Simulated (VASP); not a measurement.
A cell of Cr (bcc, non-magnetic, run without spin polarisation) near equilibrium:

```
CELL_PARAMETERS angstrom
      2.80717     0.00000     0.00000
      0.00000     2.80717     0.00000
      0.00000     0.00000     2.80717
ATOMIC_POSITIONS crystal
  Cr 0.00000 0.00000 0.00000
  Cr 0.50000 0.50000 0.50000
```

Level of theory: PBEsol GGA, VASP's PBE PAW potentials (set 64) (plane waves; VASP 6.6.1).

```
run               ΔE (meV/atom)    σxx   σyy   σzz  largest shear component, with its sign (GPa)  largest force (eV/Å)
----------------  -------------  -----  ----  ----  --------------------------------------------  --------------------
as it is                    0.0   1.18  1.18  1.18                                          0.00                 0.000
after one change           21.1  19.24  6.45  6.45                                          0.00                 0.000
```
Stress is in GPa, positive when the cell is compressed.

### Question
Which change was made?
A. biaxial strain of +0.5 % in the xz plane
B. atom 2 (Cr) moved by 0.100 Å along z
C. isotropic strain of -3.0 %
D. uniaxial strain of -3.0 % along x

### Answer
D, uniaxial strain of -3.0 % along x

Neither run is spin-polarised, so the antiferromagnetic order of real Cr was not tried.
